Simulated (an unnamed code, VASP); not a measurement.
**Pb (Pb strained to the junction's net): VASP beside the unnamed code**

One calculation is typed for both programs; each brings its own data sets. How far apart do they land? The structure shown is the end of the unnamed-code relaxation below.

Program: the unnamed code. Level of theory: plane waves, with VASP 6.6.1 beside it; PBE. Results are calculated unless marked as measured.

## Step 1: The structure

The structure is trigonal, space group R-3m (No. 166). The conventional cell has a = 3.663 Å, b = 3.663 Å, c = 8.482 Å, α = 90.00°, β = 90.00°, γ = 120.00°. Nearest to Pb lie 12 Pb at 3.53 to 3.66 Å.

Coordinates:

```cif
data_structure
_symmetry_space_group_name_H-M 'P 1'
_symmetry_Int_Tables_number 1
_cell_length_a 3.6630
_cell_length_b 3.6630
_cell_length_c 8.4817
_cell_angle_alpha 90.000
_cell_angle_beta 90.000
_cell_angle_gamma 120.000
_cell_volume 98.56
loop_
_atom_site_label
_atom_site_type_symbol
_atom_site_fract_x
_atom_site_fract_y
_atom_site_fract_z
_atom_site_occupancy
Pb1 Pb 0.00000 0.00000 0.00000 1
Pb2 Pb 0.33333 0.66667 0.33333 1
Pb3 Pb 0.66667 0.33333 0.66667 1
```

## Step 2: unnamed code: relaxation, PBE

The unnamed code runs on its default PAW (the set named soft_2) files.

This run makes the geometry at which the two programs are then compared.

File input.yaml:

```yaml
crystal:
  lattice:
    - [3.663, 0.0, 0.0]
    - [-1.8315, 3.1722510541, 0.0]
    - [0.0, 0.0, 8.5300298061]
  atoms:
    - { symbol: Pb, position: [0.0, 0.0, 0.0] }
    - { symbol: Pb, position: [0.3333333333, 0.6666666667, 0.3333333333] }
    - { symbol: Pb, position: [0.6666666667, 0.3333333333, 0.6666666667] }
kpoints:
  mp_grid: { grid: [12, 12, 4] }
scf:
  occupations: { method: fermi_dirac, width: 0.1 }
  max_iter: 150
hamiltonian:
  xc: pbe
relax:
  f_tol: 0.01
  max_steps: 40
  cell: { fix: [a, b, angles] }
```

Run with:

```console
$ dft run input.yaml --threads 4 --pin off --max-ram 12288MiB --backend cpu --events-out ev --progress --plain --runs-dir out
```

Numbers of over 12 decimals in the logs are rounded to 6 here.

The program printed:

```text
Engine: dft, aarch64-unknown-linux-gnu
Pseudopotentials: kind: paw
Pseudopotential: Pb, paw, valence charge 14, recommended cutoff 420 eV (normal), Pb.paw
Functional definition: PBE
  parameter kappa = 0.804
  parameter beta = 0.066725
  exchange = pbe_x(kappa = kappa, mu = beta*pi^2/3)
  correlation = pbe_c(beta = beta)
Crystal: 3 atoms, lattice volume = 99.119 Å³
Basis set: ecut = 420 eV, 1925 PW (Γ), exchange–correlation on 50×50×120 points (8 copies of the dense FFT grid, shifted against one another)
Bands: 26, of which v1, the nominal top of the filled ones, is band 21 counted from 1 (20 counted from 0)
Symmetry: 36 space group operations
Space group: R-3m (ITA 166), of the structure as read, at distance tolerance 4.6e-5 Å
k-points: 69 of 576
Non-local potential: Pb, projectors of the file, l = 0: 2, l = 1: 2, l = 2: 2, l = 3: 2
PAW form: soft (Blöchl's): semilocal exchange-correlation on the pseudo side does not see the compensation charge
PAW one-centre angular grid: Pb, 590 points (default); XC on 64 Gauss nodes
Initial density: superposition of atomic densities (neutral atoms: chi_scale 0, normalization atom), corrected by the library's trained network
Initial wavefunctions: pseudopotential atomic-orbital guess
Functional: x = pbe(κ = 0.804, μ = 0.219515), c = pbe(β = 0.066725)
SCF iter   1: F=—  HF=-35719.265951 eV  |F-HF|=—  |Δ(HF+E_count)|=         —  Δρ=5.23e-4  dr2=2.23e-4  ethr=1.77e-3  ⟨swp⟩=6.2  Hψ=8263  notcnv=0
preconditioner: auto → Kerker (q_TF=auto, 2.365 Å⁻¹)  [metal: Δε(μ)=0.046 eV  Ē_g=16.078 eV  σ=0.100 eV  W_gap=0.11  n_scr=24 (ndim 8)  ℏωp=24.2 eV  f_vac=0.000  D(μ)=1.55/eV (n_scr^D=4)]
SCF iter   2: F=—  HF=-35719.263681 eV  |F-HF|=—  |Δ(HF+E_count)|=   2.27e-3  Δρ=4.47e-4  dr2=8.67e-5  ethr=5.30e-7  ⟨swp⟩=3.1  Hψ=4687  notcnv=0
SCF iter   3: F=—  HF=-35719.263757 eV  |F-HF|=—  |Δ(HF+E_count)|=   7.56e-5  Δρ=2.26e-4  dr2=2.40e-5  ethr=2.06e-7  ⟨swp⟩=2.0  Hψ=1960  notcnv=0
SCF iter   4: F=—  HF=-35719.263784 eV  |F-HF|=—  |Δ(HF+E_count)|=   2.71e-5  Δρ=3.40e-5  dr2=9.77e-7  ethr=5.71e-8  ⟨swp⟩=2.0  Hψ=2193  notcnv=0
SCF iter   5: F=—  HF=-35719.263784 eV  |F-HF|=—  |Δ(HF+E_count)|=   2.51e-7  Δρ=1.22e-5  dr2=1.60e-7  ethr=2.33e-9  ⟨swp⟩=2.6  Hψ=2951  notcnv=0
SCF iter   6: F=-35719.263784 eV  HF=-35719.263784 eV  |F-HF|=1.11e-8  |Δ(HF+E_count)|=   5.98e-8  Δρ=3.86e-6  dr2=1.42e-8  ethr=2.38e-10  ⟨swp⟩=4.0  Hψ=6310  notcnv=0
SCF 1 converged in 6 iterations: F = -35719.263784 eV  dr2 = 1.42e-8
  greatest PAW one-centre occupation: 0.978 electrons in one spin orbital (limit 2), on the Pb atom at site 2 (counted from 0), in its partial waves of l = 2
relax step   1: F+E_penalty+E_count = -35719.26378404 eV  Δ(F+E_penalty+E_count) = +0.000e0 eV  max|allowed force component| = 8.822e-26 eV/Å  Δτ_max = 0.0000 Å  P = -1.085 GPa  Ω = 99.119 Å³  fix = [a, b, alpha, beta, gamma]  reactions: a -1.429, b -1.429 GPa  (6 SCF iters, dr2 threshold 1.00e-7 eV, accepted)
[...]
relax step   2: F+E_penalty+E_count = -35719.26451247 eV  Δ(F+E_penalty+E_count) = -7.284e-4 eV  max|allowed force component| = 1.196e-25 eV/Å  Δτ_max = 0.0000 Å  P = -0.907 GPa  Ω = 98.668 Å³  energy of the carried Pulay correction = +6.011e-5 eV  fix = [a, b, alpha, beta, gamma]  reactions: a -1.321, b -1.321 GPa  (3 SCF iters, dr2 threshold 3.00e-7 eV, accepted)
[...]
relax step   3: F+E_penalty+E_count = -35719.26455382 eV  Δ(F+E_penalty+E_count) = -4.135e-5 eV  max|allowed force component| = 1.549e-26 eV/Å  Δτ_max = 0.0000 Å  P = -0.862 GPa  Ω = 98.557 Å³  energy of the carried Pulay correction = +7.502e-5 eV  fix = [a, b, alpha, beta, gamma]  reactions: a -1.294, b -1.294 GPa  (3 SCF iters, dr2 threshold 1.53e-8 eV, accepted)
[...]
relax step   4: F+E_penalty+E_count = -35719.26448128 eV  Δ(F+E_penalty+E_count) = +7.254e-5 eV  max|allowed force component| = 5.747e-29 eV/Å  Δτ_max = 0.0000 Å  P = -0.862 GPa  Ω = 98.557 Å³  fix = [a, b, alpha, beta, gamma]  reactions: a -1.294, b -1.294 GPa  stress off target by 1.58e-3 GPa on what of the cell is left free  SCF on the basis re-selected at this cell (its energy is not comparable with the rows above)  (5 SCF iters)
basis re-selected at this cell: Δ(F+E_penalty+E_count) = +7.254e-5 eV, ΔP = -0.000 GPa vs the last step (what re-selecting the basis moved, of the pressure what is left beyond the Pulay correction that the steps carried, after the strain that the cell walked since its last selection, with what the two solves' SCF thresholds leave and, on support functions, any second-order correction that the steps lacked; it is no m [...]
SCF converged after 5 iterations
Free energy (F): -35719.264481 eV
Harris-Foulkes:  -35719.264481 eV  (|F-HF|=1.46e-11)
Internal energy: -35719.214998 eV  (E = F + TS)
E sigma→0 (E₀):  -35719.239740 eV
Entropy (-TS):   -0.049483 eV (-16.494 meV/atom)
Fermi energy:    9.809940 eV
--- Per-component energies (eV) ---
  E_band       = -155.882263
  E_kinetic    = 864.014257
  E_local      = -3207.045005  (includes V_loc(G=0)·N_el)
  E_nonlocal   = 1048.501167
  E_hartree    = 1268.920732
  E_xc         = -661.231838
  E_vxc        = -395.941985  (∫ρ·V_xc dr)
  E_paw        = -31216.094398  (= ΣΔE_a)
  E_vpaw       = -1003.252213  (= ΣTr[D̂ρ^β])
  E_aug_tail   = 0.000149  (compensation charges beyond the density's cutoff)
  E_ewald      = -3816.280063
  E_smearing   = -0.049483  (= −TS)
  E_closure    = -0.000000  (closes the sum)
  Σ components = -35719.264481   (vs F -35719.264481, Δ=0.00e0)
--- Forces (eV/Å), atoms counted from 1 ---
  atom   1  Pb     0.00000000     0.00000000     0.00000000
  atom   2  Pb     0.00000000    -0.00000000     0.00000000
  atom   3  Pb    -0.00000000     0.00000000    -0.00000000
  max |Σ_I F_I| component: 3.78e-29 eV/Å
--- Stress (GPa, compression-positive) ---
       -1.293842       0.000000      -0.000000
        0.000000      -1.293842       0.000000
       -0.000000       0.000000       0.001579
  P = ⅓ Tr σ = -0.8620 GPa (-8.620 kbar)
--- Relaxed structure (3 steps of the walk, 3 accepted, 1 SCFs on fresh bases) ---
  F+E_penalty+E_count = -35719.26448128 eV   max|allowed force component| = 5.747e-29 eV/Å   (the final SCF, on the basis selected at the relaxed cell)
  cell:  # Å, volume = 98.5572 Å³
    - [3.663000, 0, 0]
    - [-1.831500, 3.172251, 0]
    - [0, 0, 8.481720]
  atoms:
    - { symbol: Pb, position: [0, 0, 0] }
    - { symbol: Pb, position: [0.333333, 0.666667, 0.333333] }
    - { symbol: Pb, position: [0.666667, 0.333333, 0.666667] }
```

It took 7.5 s on 4 threads of Arm Neoverse V1, shared host; peak memory 0.48 GiB.

Reading the cycles: dr2 is the Hartree energy of the density residual (eV), the measure of convergence; HF is the Harris–Foulkes estimate of the energy, which meets the free energy F at convergence.

## Step 3: VASP: single point, PBE

The same cell, functional, mesh and smearing now go to VASP, with its own data sets.

Lines of VASP's logs that name or quote its potential files are left out.

File INCAR:

```
SYSTEM = Pb
PREC = Accurate
ENCUT = 500
EDIFF = 1E-06
NELM = 120
ISMEAR = -1
SIGMA = 0.1
LREAL = .FALSE.
ALGO = Normal
GGA = PE
NBANDS = 27
LORBIT = 11
LWAVE = .FALSE.
LCHARG = .FALSE.
ISIF = 2
LASPH = .TRUE.
GGA_COMPAT = .FALSE.
```

File POSCAR:

```
Pb
1.0
    3.6630000000      0.0000000000      0.0000000000
   -1.8315000000      3.1722510541      0.0000000000
    0.0000000000      0.0000000000      8.4817195728
Pb
3
Direct
    0.0000000000      0.0000000000      0.0000000000
    0.3333333333      0.6666666667      0.3333333333
    0.6666666667      0.3333333333      0.6666666667
```

File KPOINTS:

```
Automatic mesh
0
Gamma
12 12 4
0 0 0
```

The projector-augmented-wave data sets are Pb_d (PBE family, release 64).

Run with:

```console
$ mpirun -np 1 vasp_std
```

The program printed:

```text
[banner, memory and clock lines left out]
running    1 mpi-ranks, on    1 nodes
 distrk:  each k-point on    1 cores,    1 groups
 distr:  one band on    1 cores,    1 groups

 POSCAR found type information on POSCAR Pb
 POSCAR found :  1 types and       3 ions
 LDA part: xc-table for (Slater+PW92), standard interpolation
 POSCAR, INCAR and KPOINTS ok, starting setup
 FFT: planning ... GRIDC
 FFT: planning ... GRID_SOFT
 FFT: planning ... GRID
 WAVECAR not read
 entering main loop
       N       E                     dE             d eps       ncg     rms          rms(c)
DAV:   1     0.471484758605E+03    0.47148E+03   -0.20423E+04  3726   0.179E+03
DAV:   2     0.286309247042E+02   -0.44285E+03   -0.43652E+03  3747   0.466E+02
DAV:   3    -0.928634664349E+01   -0.37917E+02   -0.37463E+02  4552   0.176E+02
DAV:   4    -0.106767851926E+02   -0.13904E+01   -0.13876E+01  4378   0.396E+01
DAV:   5    -0.107381103632E+02   -0.61325E-01   -0.61322E-01  4836   0.706E+00    0.802E-01
DAV:   6    -0.107177496993E+02    0.20361E-01   -0.60439E-02  5135   0.266E+00    0.420E-01
DAV:   7    -0.107130660490E+02    0.46837E-02   -0.22526E-02  4594   0.175E+00    0.156E-01
DAV:   8    -0.107131888497E+02   -0.12280E-03   -0.20510E-03  4272   0.616E-01    0.302E-02
DAV:   9    -0.107131539060E+02    0.34944E-04   -0.10399E-04  4750   0.130E-01    0.129E-02
DAV:  10    -0.107131475798E+02    0.63262E-05   -0.20026E-05  5025   0.531E-02    0.137E-03
DAV:  11    -0.107131477666E+02   -0.18678E-06   -0.69890E-07  2144   0.125E-02
   1 F= -.10713148E+02 E0= -.10688453E+02  d E =-.493893E-01
```

Parts of OUTCAR (step 3):

```text
ion  position               nearest neighbor table
   1  0.000  0.000  0.000-   2 3.53   3 3.53   3 3.53   2 3.53   3 3.53   2 3.53
   2  0.333  0.667  0.333-   1 3.53   1 3.53   1 3.53   3 3.53   3 3.53   3 3.53
   3  0.667  0.333  0.667-   1 3.53   1 3.53   1 3.53   2 3.53   2 3.53   2 3.53

  LATTYP: Found a hexagonal cell.
 ALAT       =     3.6630000000
 C/A-ratio  =     2.3155117589

 Subroutine GETGRP returns: Found 12 space group operations
 (whereof 12 operations were pure point group operations)

The static configuration has the point symmetry D_3d.

 Found     69 irreducible k-points:

   k-points           NKPTS =     69   k-points in BZ     NKDIM =     69   number of bands    NBANDS=     27

   dimension x,y,z NGX =    28 NGY =   28 NGZ =   64
   dimension x,y,z NGXF=    56 NGYF=   56 NGZF=  128

   ENCUT  =  500.0 eV  36.75 Ry    6.06 a.u.   6.68  6.68 15.46*2*pi/ulx,y,z

   NELECT =      42.0000    total number of electrons

 k-points in reciprocal lattice and weights: Automatic mesh
   0.00000000  0.00000000  0.00000000       0.002
   0.08333333 -0.00000000  0.00000000       0.010
   0.16666667  0.00000000  0.00000000       0.010
   0.25000000  0.00000000  0.00000000       0.010
   0.33333333  0.00000000  0.00000000       0.010
   0.41666667  0.00000000  0.00000000       0.010
   0.50000000  0.00000000  0.00000000       0.005
   0.08333333  0.08333333  0.00000000       0.010
   0.16666667  0.08333333  0.00000000       0.021
[...]
0.33333333  0.25000000  0.50000000       0.021
   0.33333333  0.33333333  0.50000000       0.003

 average (electrostatic) potential at core
       1 -91.0967       2 -91.0967       3 -91.0967

 E-fermi :   6.4073

 k-point     1 :       0.0000    0.0000    0.0000
  band No.  band energies     occupation
    ...
     16      -4.8272      2.00000
     17      -2.7358      2.00000
     18      -2.7358      2.00000
     19       5.3728      1.99994
     20       5.3728      1.99994
     21      11.3700      0.00000
     22      11.3700      0.00000
     23      11.3700      0.00000
     24      11.3700      0.00000
     25      12.8577      0.00000
    ...

 k-point     2 :       0.0833   -0.0000    0.0000
  band No.  band energies     occupation
    ...
     16      -4.7232      2.00000
     17      -2.6420      2.00000
     18      -2.6404      2.00000
     19       5.4372      1.99988
     20       5.4414      1.99987
     21       9.9422      0.00000
     22      10.6346      0.00000
     23      10.8945      0.00000
     24      11.7256      0.00000
     25      11.7358      0.00000
    ...

 k-point     3 :       0.1667    0.0000    0.0000
  band No.  band energies     occupation
    ...
     16      -4.4123      2.00000
     17      -2.3710      2.00000
     18      -2.3563      2.00000
     19       5.5660      1.99956
     20       5.5821      1.99948
     21       8.1130      0.00000
     22       9.5575      0.00000
     23       9.7466      0.00000
     24       9.8043      0.00000
     25      11.5636      0.00000
    ...

  Total       -0.8299029     -0.8299029     -0.0423240     -0.0000000      0.0000000      0.0000000
  in kB      -13.4911653    -13.4911653     -0.6880332     -0.0000000      0.0000000      0.0000000
  external PRESSURE =      -9.2234546 kB  Pullay stress =       0.0000000 kB

  energy-cutoff  :      500.00
  volume of cell :       98.56
      direct lattice vectors                 reciprocal lattice vectors
     3.663000000  0.000000000  0.000000000     0.273000273  0.157616781  0.000000000
    -1.831500000  3.172251054  0.000000000     0.000000000  0.315233562  0.000000000
     0.000000000  0.000000000  8.481719573     0.000000000  0.000000000  0.117900620

 POSITION                                       TOTAL-FORCE (eV/Angst)
 -----------------------------------------------------------------------------------
      0.00000      0.00000      0.00000        -0.000000     -0.000000     -0.000000
     -0.00000      2.11483      2.82724        -0.000000      0.000000      0.000000
      1.83150      1.05742      5.65448         0.000000     -0.000000     -0.000000
 -----------------------------------------------------------------------------------
    total drift:                               -0.000000      0.000000     -0.000000

  FREE ENERGIE OF THE ION-ELECTRON SYSTEM (eV)
  ---------------------------------------------------
  free  energy   TOTEN  =       -10.7131477666 eV

  energy  without entropy=      -10.6637584225  energy(sigma->0) =      -10.68845309

 total charge
# of ion       s       p       d       tot
------------------------------------------
    1        1.404   0.711   9.806  11.922
    2        1.404   0.711   9.806  11.922
    3        1.404   0.711   9.806  11.922
--------------------------------------------------
tot          4.213   2.134  29.419  35.765

[... 3 further parts left out ...]
```

The run ends at a pressure of -0.92 GPa.

## Step 4: Comparison

Known differences besides the potentials themselves: the cutoff is 420 eV in the unnamed code and 500 eV in VASP; the unnamed code's pressure holds a Pulay correction, VASP's none. Total energies have different zeros and are not compared.

Compared:

| quantity | unnamed code | VASP | difference |
| --- | --- | --- | --- |
| pressure (GPa) | -0.86 | -0.92 | +0.06 |

## Step 5: Outcome

```yaml
difference_in_pressure_single_point_pbe: 0.060 GPa
```

**Reading.** The difference in pressure is 0.060 GPa (single point, PBE), within the 1 GPa picked in this series as the mark of a large difference. How closely two codes agree says nothing of how well the functional describes the real material.

[Lines on the potential files, build, host, timing and source positions are cut from VASP's logs without a mark.]

[Logs are printed without paths, hosts, clocks, repeated set-up lines and the standing remarks that a program may print on its own settings, such as how far it seeks lower states.]

[Hosts, paths, dates, database ids (printed as entryN), source tags and the programs' standing remarks are cut or masked in the printed files.]

[VASP runs that did not converge can be left out without a line of their own.]
